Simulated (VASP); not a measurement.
```
HgS
1.0
    0.00000     3.02977     3.02977
    3.02977     0.00000     3.02977
    3.02977     3.02977     0.00000
Hg S
1 1
Direct
  0.00000   0.00000   0.00000
  0.25000   0.25000   0.25000
```

Level of theory: PBE GGA, VASP's PBE PAW potentials (set 64) (plane waves; VASP). Run with 480 eV cut-off, 10×10×10 Γ-centred mesh, first-order Methfessel-Paxton smearing of 0.10 eV, potentials Hg S.

Problem. Give the stress tensor in GPa (positive for a compressed cell).

Solution. 
```
-1.38   0.00   0.00
 0.00  -1.38   0.00
 0.00   0.00  -1.38
```
The pressure is its mean diagonal, -1.38 GPa.

The compound is HgS in the zinc blende structure, metacinnabar; cinnabar is the stable form. This cell was strained or had an atom moved on purpose.
